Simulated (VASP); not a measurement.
Method: RPBE GGA, VASP's PBE PAW potentials (set 64) (plane waves; VASP 6.6.1).

Input for VASP

**KPOINTS**
```
k-points along high-symmetry lines
10
Line-mode
Reciprocal
  0.000000   0.000000   0.000000 ! GAMMA
  0.500000  -0.000000   0.000000 ! M

  0.500000  -0.000000   0.000000 ! M
  0.333333   0.333333   0.000000 ! K

  0.333333   0.333333   0.000000 ! K
  0.000000   0.000000   0.000000 ! GAMMA

  0.000000   0.000000   0.000000 ! GAMMA
  0.000000   0.000000   0.500000 ! A

  0.000000   0.000000   0.500000 ! A
  0.500000  -0.000000   0.500000 ! L

  0.500000  -0.000000   0.500000 ! L
  0.333333   0.333333   0.500000 ! H

  0.333333   0.333333   0.500000 ! H
  0.000000   0.000000   0.500000 ! A

  0.500000  -0.000000   0.500000 ! L
  0.500000  -0.000000   0.000000 ! M

  0.333333   0.333333   0.500000 ! H
  0.333333   0.333333   0.000000 ! K
```

INCAR:
```
SYSTEM = SnS2
PREC = Accurate
ENCUT = 520
EDIFF = 1E-7
NELM = 100
ALGO = Normal
LREAL = .FALSE.
LASPH = .TRUE.
ISMEAR = 0
SIGMA = 0.05
GGA = RP
LMAXMIX = 4
LWAVE = .FALSE.
LCHARG = .FALSE.
LORBIT = 11
ICHARG = 11
```

POSCAR:
```
SnS2
1
    1.8688699120    -3.2369779328    -0.0000000000
    1.8688699120     3.2369779328     0.0000000000
    0.0000000000     0.0000000000     7.3217036087
Sn S
1 2
Direct
  0.0000000000   0.0000000000   1.0000000000
  0.3333330000   0.6666670000   0.2020652493
  0.6666670000   0.3333330000   0.7979347507
```

POTCAR, in this order: Sn_d S (PBE.64 set). Program: vasp_std. Read from the step before: CHGCAR.

Output

File OSZICAR:
```
       N       E                     dE             d eps       ncg     rms          rms(c)
DAV:   1     0.203556365063E+03    0.20356E+03   -0.12604E+04  3060   0.167E+03
DAV:   2     0.111302845739E+02   -0.19243E+03   -0.18953E+03  3474   0.386E+02
DAV:   3    -0.106995306308E+02   -0.21830E+02   -0.21212E+02  3973   0.125E+02
DAV:   4    -0.114367393898E+02   -0.73721E+00   -0.73630E+00  3729   0.239E+01
DAV:   5    -0.114610137770E+02   -0.24274E-01   -0.24271E-01  4850   0.434E+00
DAV:   6    -0.114612854450E+02   -0.27167E-03   -0.27166E-03  4074   0.392E-01
DAV:   7    -0.114612954670E+02   -0.10022E-04   -0.10022E-04  4954   0.704E-02
DAV:   8    -0.114612955586E+02   -0.91604E-07   -0.91581E-07  4265   0.686E-03
   1 F= -.11461296E+02 E0= -.11461296E+02  d E =-.338691E-17
```

File OUTCAR:
```
 val. band max:        1.9190318691   @ k =   0.1667   0.0000   0.0000

 cond. band min:       3.5281950019   @ k =   0.5000   0.0000   0.5000



 k-point     1 :       0.0000    0.0000    0.0000
  band No.  band energies     occupation
      1     -18.8368      2.00000
      2     -18.8368      2.00000
      3     -18.8135      2.00000
      4     -18.7899      2.00000
      5     -18.7899      2.00000
      6     -11.1346      2.00000
      7      -9.4974      2.00000
      8      -2.8558      2.00000
      9       1.4595      2.00000
     10       1.4595      2.00000
     11       1.4823      2.00000
     12       1.8017      2.00000
     13       1.8017      2.00000
     14       4.0349      0.00000
     15       5.7737      0.00000
     16       7.3361      0.00000
     17       7.3362      0.00000

 k-point     2 :       0.0556    0.0000    0.0000
  band No.  band energies     occupation
      1     -18.8382      2.00000
      2     -18.8353      2.00000
      3     -18.8124      2.00000
      4     -18.7909      2.00000
      5     -18.7898      2.00000
      6     -11.1033      2.00000
      7      -9.4757      2.00000
      8      -2.8644      2.00000
      9       1.1818      2.00000
     10       1.3467      2.00000
     11       1.4905      2.00000
     12       1.6911      2.00000
     13       1.8503      2.00000
     14       4.1990      0.00000
     15       5.9556      0.00000
     16       7.2439      0.00000
     17       7.4086      0.00000

 k-point     3 :       0.1111    0.0000    0.0000
  band No.  band energies     occupation
      1     -18.8427      2.00000
      2     -18.8313      2.00000
      3     -18.8092      2.00000
      4     -18.7934      2.00000
      5     -18.7894      2.00000
      6     -11.0100      2.00000
      7      -9.4132      2.00000
      8      -2.8993      2.00000
      9       0.5959      2.00000
     10       1.1119      2.00000
     11       1.3564      2.00000
     12       1.5144      2.00000
...
```

The density is held fixed in this step, so its total energy and stress have no physical meaning. Without a dispersion term in the relaxation, distances and binding between the weakly bound layers, chains or molecules are unreliable, and so is what depends on them. Unless said otherwise, spin-orbit coupling is left out, though it shifts the bands of the heavy elements here.

The compound is SnS2 in the 1T layered structure. It was relaxed first, which changed the volume by +30 %.
